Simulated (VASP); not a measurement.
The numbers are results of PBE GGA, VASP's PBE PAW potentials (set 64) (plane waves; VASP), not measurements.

A VASP calculation is set up with these files.

### INCAR
```
SYSTEM = Cu16CO
PREC = Normal
ENCUT = 400
EDIFF = 1E-6
NELM = 100
ALGO = Normal
LREAL = .FALSE.
LASPH = .TRUE.
ISMEAR = 1
SIGMA = 0.1
GGA = PE
LMAXMIX = 4
LWAVE = .FALSE.
LCHARG = .FALSE.
NELMIN = 4
LDIPOL = .TRUE.
IDIPOL = 3
DIPOL = 0.5 0.5 0.5
LVHAR = .TRUE.
LORBIT = 11
```

POSCAR:
```
Cu16CO
1
    5.1357214723     0.0000000000     0.0000000000
    0.0000000000     5.1357214723     0.0000000000
    0.0000000000     0.0000000000    19.5306480613
Cu C O
16 1 1
Direct
  0.2500000000   0.2500000000   0.3636707541
  0.7500000000   0.2500000000   0.3627883798
  0.2500000000   0.7500000000   0.3627883798
  0.7500000000   0.7500000000   0.3612136842
  0.9969460662   0.9969460662   0.4530540907
  0.5030539338   0.9969460662   0.4530540907
  0.9969460662   0.5030539338   0.4530540907
  0.5030539338   0.5030539338   0.4530540907
  0.2500000000   0.2500000000   0.5409537430
  0.7500000000   0.2500000000   0.5470554419
  0.2500000000   0.7500000000   0.5470554419
  0.7500000000   0.7500000000   0.5505009210
  0.0037772648   0.0037772648   0.6395287005
  0.4962227352   0.0037772648   0.6395287005
  0.0037772648   0.4962227352   0.6395287005
  0.4962227352   0.4962227352   0.6395287005
  0.2500000000   0.2500000000   0.6997812802
  0.2500000000   0.2500000000   0.7610768093
```

KPOINTS:
```
Regular mesh
0
Gamma
5 5 1
0 0 0
```

POTCAR, in this order: Cu C O (PBE.64 set). Program: vasp_std. Read from the step before: WAVECAR.

Output

File OSZICAR:
```
       N       E                     dE             d eps       ncg     rms          rms(c)
DAV:   1    -0.704494089565E+02   -0.70449E+02   -0.26041E-04  2014   0.352E-01    0.306E-02
DAV:   2    -0.704501086262E+02   -0.69967E-03   -0.54502E-03  1752   0.161E+00    0.126E-01
DAV:   3    -0.704493428698E+02    0.76576E-03   -0.33383E-03  1672   0.126E+00    0.441E-03
DAV:   4    -0.704493512670E+02   -0.83972E-05   -0.12637E-05  1476   0.425E-02    0.209E-03
DAV:   5    -0.704493517430E+02   -0.47605E-06   -0.23597E-06  1106   0.205E-02
   1 F= -.70449352E+02 E0= -.70449136E+02  d E =-.647325E-03
```

OUTCAR:
```
------------------------ aborting loop because EDIFF is reached ----------------------------------------
  FORCE on cell =-STRESS in cart. coord.  units (eV):
  Direction    XX          YY          ZZ          XY          YZ          ZX
  --------------------------------------------------------------------------------------
  Total       -6.4538487     -6.4538487     -1.8668349      0.0000000      0.0000000      0.0000000
  in kB      -20.0728844    -20.0728844     -5.8062657      0.0000000      0.0000000      0.0000000
  external PRESSURE =     -15.3173448 kB  Pullay stress =       0.0000000 kB
  volume of cell :      515.13
      direct lattice vectors                 reciprocal lattice vectors
     5.135721472  0.000000000  0.000000000     0.194714609  0.000000000  0.000000000
     0.000000000  5.135721472  0.000000000     0.000000000  0.194714609  0.000000000
     0.000000000  0.000000000 19.530648061     0.000000000  0.000000000  0.051201578
 POSITION                                       TOTAL-FORCE (eV/Angst)
 -----------------------------------------------------------------------------------
      1.28393      1.28393      7.10273         0.000000     -0.000000      0.002280
      3.85179      1.28393      7.08549         0.000000     -0.000000      0.004647
      1.28393      3.85179      7.08549         0.000000     -0.000000      0.004647
      3.85179      3.85179      7.05474         0.000000     -0.000000      0.014816
      5.12004      5.12004      8.84844         0.000554      0.000554      0.005952
      2.58354      5.12004      8.84844        -0.000554      0.000554      0.005952
      5.12004      2.58354      8.84844         0.000554     -0.000554      0.005952
      2.58354      2.58354      8.84844        -0.000554     -0.000554      0.005952
      1.28393      1.28393     10.56518         0.000000     -0.000000      0.002305
      3.85179      1.28393     10.68435         0.000000     -0.000000     -0.005852
      1.28393      3.85179     10.68435         0.000000     -0.000000     -0.005852
      3.85179      3.85179     10.75164         0.000000     -0.000000     -0.029617
      0.01940      0.01940     12.49041        -0.014313     -0.014313     -0.001154
      2.54846      0.01940     12.49041         0.014313     -0.014313     -0.001154
      0.01940      2.54846     12.49041        -0.014313      0.014313     -0.001154
      2.54846      2.54846     12.49041         0.014313      0.014313     -0.001154
      1.28393      1.28393     13.66718         0.000000     -0.000000     -0.059216
      1.28393      1.28393     14.86432         0.000000     -0.000000      0.052650
 -----------------------------------------------------------------------------------
    total drift:                                0.000000      0.000000      0.076264
  FREE ENERGIE OF THE ION-ELECTRON SYSTEM (eV)
  ---------------------------------------------------
  free  energy   TOTEN  =       -70.4493517430 eV

  energy  without entropy=      -70.4487044183  energy(sigma->0) =      -70.44913597

 total charge

# of ion       s       p       d       tot
------------------------------------------
    1        0.446   0.260   9.207   9.912
    2        0.436   0.264   9.207   9.907
    3        0.436   0.264   9.207   9.907
    4        0.445   0.254   9.214   9.913
    5        0.442   0.379   9.172   9.993
    6        0.442   0.379   9.172   9.993
    7        0.442   0.379   9.172   9.993
    8        0.442   0.379   9.172   9.993
    9        0.454   0.352   9.194  10.000
   10        0.433   0.379   9.167   9.979
   11        0.433   0.379   9.167   9.979
   12        0.446   0.377   9.160   9.983
   13        0.435   0.318   9.183   9.936
   14        0.435   0.318   9.183   9.936
   15        0.435   0.318   9.183   9.936
   16        0.435   0.318   9.183   9.936
   17        0.914   1.547   0.000   2.461
   18        1.637   3.496   0.000   5.132
--------------------------------------------------
tot          9.589  10.360 146.941 166.890
```
(Selected blocks of OUTCAR.)

This is a single-point run with the atoms held fixed and CO in the fourfold hollow. Its electronic loop converged, but forces of up to 0.06 eV/Å remain, so the geometry is not fully relaxed.  At this cut-off the stress carries a Pulay error, which pulls relaxed volumes low.

The cell is a thin slab with vacuum, built from Cu (fcc): (100) face, CO adsorbed.
